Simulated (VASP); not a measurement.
# BiRh (F-43m) in VASP: single point with LDA

Aim: the single point of BiRh with LDA.

All numbers are computed with VASP 6.6.1; they aren't measurements. Logs are shortened: lines on timing, memory, paths and dates and some standing lists are left out, and cuts for length are marked.

## (1) Starting point

The structure is cubic, space group F-43m (No. 216). The conventional cell has a = 6.767 Å, b = 6.767 Å, c = 6.767 Å, α = 90.00°, β = 90.00°, γ = 90.00°. Rh (site symmetry -43m) has 4 Bi at 2.93 Å as nearest neighbours. Bi (site symmetry -43m) is surrounded by 4 Rh at 2.93 Å.

The cell was built by a generator and needn't be a form met in nature.

## (2) Single point, LDA

The input, INCAR:

```
PREC = Accurate ; ENCUT = 520
EDIFF = 1E-6 ; ISMEAR = 0
SIGMA = 0.1 ; LREAL = F
LASPH = T ; NELM = 80
ALGO = Normal ; ISIF = 2
LWAVE = F ; LCHARG = F
NBANDS = 22
```

The input, KPOINTS:

```
Automatic mesh
0
Gamma
  6 6 6
```

The input, POSCAR:

```
BiRh
1.0
    0.0000000000      3.3832700000      3.3832700000
    3.3832700000      0.0000000000      3.3832700000
    3.3832700000      3.3832700000      0.0000000000
Rh Bi
1 1
Direct
    0.0000000000      0.0000000000      0.0000000000
    0.7500000000      0.7500000000      0.7500000000
```

Potentials or basis: VASP PAW LDA potentials, release 64 (Rh_pv, Bi_d).

The run is started by

```bash
$ cat potpaw_LDA.64/Rh_pv/POTCAR potpaw_LDA.64/Bi_d/POTCAR > POTCAR
$ mpirun -np 1 vasp_std > vasp.out
```

OUTCAR:

```text
PREC = Accurate
   ENCUT = 520
   EDIFF = 1E-6
   ISMEAR = 0
   LREAL = F
   LASPH = T
   NELM = 80
   ISIF = 2

 ion  position               nearest neighbor table
   1  0.000  0.000  0.000-   2 2.93   2 2.93   2 2.93   2 2.93
   2  0.750  0.750  0.750-   1 2.93   1 2.93   1 2.93   1 2.93

  LATTYP: Found a face centered cubic cell.
 ALAT       =     6.7665400000

  Lattice vectors:

 A1 = (   0.0000000000,   3.3832700000,   3.3832700000)
 A2 = (   3.3832700000,   0.0000000000,   3.3832700000)
 A3 = (   3.3832700000,   3.3832700000,   0.0000000000)

Analysis of symmetry for initial positions (statically):
=====================================================================
 Subroutine PRICEL returns:
 Original cell was already a primitive cell.

 Routine SETGRP: Setting up the symmetry group for a
 face centered cubic supercell.

 Subroutine GETGRP returns: Found 24 space group operations
 (whereof 24 operations were pure point group operations)
 out of a pool of 48 trial point group operations.

The static configuration has the point symmetry T_d .

Analysis of symmetry for dynamics (positions and initial velocities):
=====================================================================
 Subroutine PRICEL returns:
 Original cell was already a primitive cell.

 Routine SETGRP: Setting up the symmetry group for a
 face centered cubic supercell.

 Subroutine GETGRP returns: Found 24 space group operations
 (whereof 24 operations were pure point group operations)
 out of a pool of 48 trial point group operations.

The dynamic configuration has the point symmetry T_d .

 Subroutine INISYM returns: Found 24 space group operations
 (whereof 24 operations are pure point group operations),
 and found     1 'primitive' translations

----------------------------------------------------------------------------------------

                                     Primitive cell

  volume of cell :      77.4533

  direct lattice vectors                    reciprocal lattice vectors
     0.000000000  3.383270000  3.383270000    -0.147786018  0.147786018  0.147786018
     3.383270000  0.000000000  3.383270000     0.147786018 -0.147786018  0.147786018
     3.383270000  3.383270000  0.000000000     0.147786018  0.147786018 -0.147786018

  length of vectors
     4.784666319  4.784666319  4.784666319     0.255972891  0.255972891  0.255972891

  position of ions in fractional coordinates (direct lattice)
     0.000000000  0.000000000  0.000000000
     0.750000000  0.750000000  0.750000000

  ion indices of the primitive-cell ions
   primitive index   ion index
                 1           1
                 2           2

----------------------------------------------------------------------------------------

 KPOINTS: Automatic mesh

Automatic generation of k-mesh.
 Grid dimensions read from file:
 generate k-points for:    6    6    6

 Generating k-lattice:

  Cartesian coordinates                     Fractional coordinates (reciprocal lattice)
    -0.024631003  0.024631003  0.024631003     0.166666667  0.000000000  0.000000000
     0.024631003 -0.024631003  0.024631003     0.000000000  0.166666667  0.000000000
     0.024631003  0.024631003 -0.024631003     0.000000000  0.000000000  0.166666667

  Length of vectors
     0.042662149  0.042662149  0.042662149

  Shift w.r.t. Gamma in fractional coordinates (k-lattice)
     0.000000000  0.000000000  0.000000000

 Subroutine IBZKPT returns following result:
 ===========================================

 Found     16 irreducible k-points:

 Following reciprocal coordinates:
            Coordinates               Weight
  0.000000  0.000000  0.000000      1.000000
  0.166667  0.000000  0.000000      8.000000
  0.333333  0.000000  0.000000      8.000000
  0.500000  0.000000  0.000000      4.000000
  0.166667  0.166667  0.000000      6.000000
  0.333333  0.166667  0.000000     24.000000
[... 8 lines left out ...]
 -0.333333  0.333333  0.166667     24.000000
 -0.333333  0.500000  0.166667     12.000000
   k-points           NKPTS =     16   k-points in BZ     NKDIM =     16   number of bands    NBANDS=     22
   number of dos      NEDOS =    301   number of ions     NIONS =      2
   total plane-waves  NPLWV =  46656
   dimension x,y,z NGX =    36 NGY =   36 NGZ =   36
   dimension x,y,z NGXF=    72 NGYF=   72 NGZF=   72
   ions per type =               1   1
   NGX,Y,Z   is equivalent  to a cutoff of  12.51, 12.51, 12.51 a.u.
   NGXF,Y,Z  is equivalent  to a cutoff of  25.02, 25.02, 25.02 a.u.
 SYSTEM =  unknown system
   PREC   = accura    normal or accurate (medium, high low for compatibility)
   ISTART =      0    job   : 0-new  1-cont  2-samecut
   ICHARG =      2    charge: 1-file 2-atom 10-const
   ISPIN  =      1    spin polarized calculation?
   LNONCOLLINEAR =      F non collinear calculations
   LSORBIT =      F    spin-orbit coupling
   LASPH  =      T    aspherical Exc in radial PAW
   ENCUT  =  520.0 eV  38.22 Ry    6.18 a.u.   8.90  8.90  8.90*2*pi/ulx,y,z
   NELM   =     80;   NELMIN=  2; NELMDL= -5     # of ELM steps
   EDIFF  = 0.1E-05   stopping-criterion for ELM
   LREAL  =      F    real-space projection
   EDIFFG = 0.1E-04   stopping-criterion for IOM
   NSW    =      0    number of steps for IOM
   IBRION =     -1    ionic relax: 0-MD 1-quasi-New 2-CG
   NFREE  =      0    steps in history (QN), initial steepest desc. (CG)
   ISIF   =      2    stress and relaxation
   ISYM   =      2    0-nonsym 1-usesym 2-fastsym
   POTIM  = 0.5000    time-step for ionic-motion
   TEBEG  =    0.0;   TEEND  =   0.0 temperature during run
   PSTRESS=    0.0 pullay stress
   NELECT =      30.0000    total number of electrons
   NUPDOWN=      -1.0000    fix difference up-down
   EMIN   =  10.00;   EMAX   =-10.00  energy-range for DOS
   EFERMI =   0.00;   METHOD = LEGACY
   ISMEAR =     0;   SIGMA  =   0.10  broadening in eV -4-tet -1-fermi 0-gaus
   EFERMI_NEDOS =   21; number of points for ismear=-14 and -15
   IALGO  =     38    algorithm
   IMIX   =      4    mixing-type and parameters
     AMIX     =   0.40;   BMIX     =  1.00
     AMIX_MAG =   1.60;   BMIX_MAG =  1.00
  volume/ion in A,a.u.               =      38.73       261.34
  Fermi-wavevector in a.u.,A,eV,Ry     =   1.193352  2.255108 19.375910  1.424089
  Thomas-Fermi vector in A             =   2.329368
   LORBIT       =      0    0 simple, 1 ext, 2 COOP (PROOUT), +10 PAW based schemes
   GGA     = CA    functional components
   LHFCALC =     F    Hartree Fock is set to
   AEXX    =    0.0000 exact exchange contribution
   IVDW    =     0    specifies the selected vdW correction
   LEPSILON=     F    determine dielectric tensor
   LRPA    =     F    only Hartree local field effects (RPA)
 non-spin polarized calculation
 Gauss-broadening in eV      SIGMA  =   0.10
  energy-cutoff  :      520.00
  volume of cell :       77.45
 maximum number of plane-waves:      2100
   NGX = 17   NGY = 17   NGZ = 17

 number of electron      30.0000005 magnetization

 Free energy of the ion-electron system (eV)
  ---------------------------------------------------
  ext. energy  EPLUGINS =         0.00000000
  ---------------------------------------------------
  free energy    TOTEN  =       -10.90459581 eV

  energy without entropy =      -10.88963764  energy(sigma->0) =      -10.89711672

 E-fermi :   2.7399     XC(G=0):  -8.7996

 val. band max:        2.7378988099   @ k =   0.3333   0.1667   0.0000
 cond. band min:       2.8659614630   @ k =   0.5000   0.5000   0.0000
 fundamental gap:      0.1280626531
 Fermi energy:         2.7398721258

 k-point     1 :       0.0000    0.0000    0.0000
  band No.  band energies     occupation
      1     -42.3578      2.00000
      2     -42.3578      2.00000
      3     -42.3578      2.00000
      4     -19.7126      2.00000
      5     -19.7126      2.00000
      6     -19.7126      2.00000
[... 14 lines left out ...]
     21       8.7676      0.00000
     22      10.6789      0.00000

 k-point     2 :       0.1667    0.0000    0.0000
  band No.  band energies     occupation
      1     -42.3579      2.00000
      2     -42.3578      2.00000
      3     -42.3578      2.00000
      4     -19.7130      2.00000
      5     -19.7122      2.00000
      6     -19.7122      2.00000
[... 14 lines left out ...]
     21       9.1336      0.00000
     22      11.3593      0.00000

 k-point     3 :       0.3333    0.0000    0.0000
  band No.  band energies     occupation
      1     -42.3581      2.00000
      2     -42.3578      2.00000
      3     -42.3578      2.00000
      4     -19.7137      2.00000
      5     -19.7115      2.00000
      6     -19.7115      2.00000
[... 14 lines left out ...]
     21       9.8834      0.00000
     22      11.0032      0.00000

 k-point     4 :       0.5000    0.0000    0.0000
  band No.  band energies     occupation
      1     -42.3582      2.00000
      2     -42.3578      2.00000
      3     -42.3578      2.00000
      4     -19.7141      2.00000
      5     -19.7111      2.00000
      6     -19.7111      2.00000
[... 14 lines left out ...]
     21      10.1567      0.00000
     22      12.0558      0.00000

 k-point     5 :       0.1667    0.1667    0.0000
  band No.  band energies     occupation
      1     -42.3579      2.00000
      2     -42.3578      2.00000
      3     -42.3578      2.00000
      4     -19.7138      2.00000
      5     -19.7117      2.00000
      6     -19.7117      2.00000
[... 217 lines left out ...]
 k-point    14 :       0.5000    0.3333    0.1667
  band No.  band energies     occupation
      1     -42.3581      2.00000
      2     -42.3579      2.00000
      3     -42.3579      2.00000
      4     -19.7145      2.00000
      5     -19.7113      2.00000
      6     -19.7102      2.00000
[... 14 lines left out ...]
     21      11.5360      0.00000
     22      11.9130      0.00000

 k-point    15 :      -0.3333    0.3333    0.1667
  band No.  band energies     occupation
      1     -42.3581      2.00000
      2     -42.3580      2.00000
      3     -42.3579      2.00000
      4     -19.7134      2.00000
      5     -19.7125      2.00000
      6     -19.7098      2.00000
[... 14 lines left out ...]
     21      10.8685      0.00000
     22      11.9794      0.00000

 k-point    16 :      -0.3333    0.5000    0.1667
  band No.  band energies     occupation
      1     -42.3582      2.00000
      2     -42.3580      2.00000
      3     -42.3579      2.00000
      4     -19.7151      2.00000
      5     -19.7111      2.00000
      6     -19.7092      2.00000
[... 14 lines left out ...]
     21      10.8074      0.00000
     22      13.4620      0.00000

------------------------ aborting loop because EDIFF is reached ----------------------------------------

  FORCE on cell =-STRESS in cart. coord.  units (eV):
  Direction    XX          YY          ZZ          XY          YZ          ZX
  --------------------------------------------------------------------------------------
  -------------------------------------------------------------------------------------
  Total       -6.4842818     -6.4842818     -6.4842818      0.0000000     -0.0000000     -0.0000000
  in kB     -134.1320299   -134.1320299   -134.1320299      0.0000000     -0.0000000     -0.0000000
  external PRESSURE =    -134.1320299 kB  Pullay stress =       0.0000000 kB

 VOLUME and BASIS-vectors are now :
 -----------------------------------------------------------------------------
  energy-cutoff  :      520.00
  volume of cell :       77.45
      direct lattice vectors                 reciprocal lattice vectors
     0.000000000  3.383270000  3.383270000    -0.147786018  0.147786018  0.147786018
     3.383270000  0.000000000  3.383270000     0.147786018 -0.147786018  0.147786018
     3.383270000  3.383270000  0.000000000     0.147786018  0.147786018 -0.147786018

 POSITION                                       TOTAL-FORCE (eV/Angst)
 -----------------------------------------------------------------------------------
      0.00000      0.00000      0.00000         0.000000      0.000000      0.000000
      5.07491      5.07491      5.07491        -0.000000     -0.000000     -0.000000
 -----------------------------------------------------------------------------------
    total drift:                               -0.000000     -0.000000      0.000000

  FREE ENERGIE OF THE ION-ELECTRON SYSTEM (eV)
  ---------------------------------------------------
  free  energy   TOTEN  =       -10.9045958071 eV

  energy  without entropy=      -10.8896376417  energy(sigma->0) =      -10.89711672
```

Run time: 7.8 s. Hardware: 1 thread of Intel Xeon 6975P-C (Granite Rapids), shared host; peak memory 0.18 GiB.

What came out:

* Free energy: -10.9046 eV
* Pressure: -13.4 GPa
* Band gap on the k mesh: none (metal or under the smearing width)

Levels at points of the mesh, in eV from the Fermi level:
```tsv
k point	band 12	band 13	band 14	band 15	band 16	band 17	band 18	band 19
(0.00, 0.00, 0.00)	-2.21	-1.01	-1.01	1.68	2.77	2.77	2.77	6.03
(0.50, 0.00, 0.00)	-2.03	-0.99	-0.99	-0.90	1.63	1.63	3.16	6.66
(0.50, 0.50, 0.00)	-1.62	-1.04	-0.93	-0.66	0.13	0.13	3.77	4.55
```

Caveat: spin-orbit coupling is left out, which moves the levels of the heavy elements.
